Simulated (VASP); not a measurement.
A 71-atom supercell of GaN (wurtzite) holds Ga vacancy in charge state +1. It is relaxed twice, once without spin polarisation (0 μB, with partly filled levels allowed) and once spin-polarised with the total moment held at 2 μB. Other moments and open-shell singlets aren't compared. Computed with PBE GGA, VASP's PBE PAW potentials (set 64) (plane waves; VASP). Settings: PREC = Normal, LREAL = Auto, ISYM = 0, NELECT = 284.0, EDIFF = 1E-5, 400 eV cut-off, 1×1×1 Γ-centred mesh, Gaussian smearing of 0.050 eV, potentials Ga N.

The cell is charged, with a uniform compensating background. The supercell is sampled at Γ alone, which is coarse: total energies, pressure and levels can be off, energies of defects by several tenths of an eV.

### Question
Which of these two states lies lower, and by how much?

### Answer
The state with 2 μB lies lower, by 0.53 eV.

The cell is a supercell with a defect, built from GaN (wurtzite).
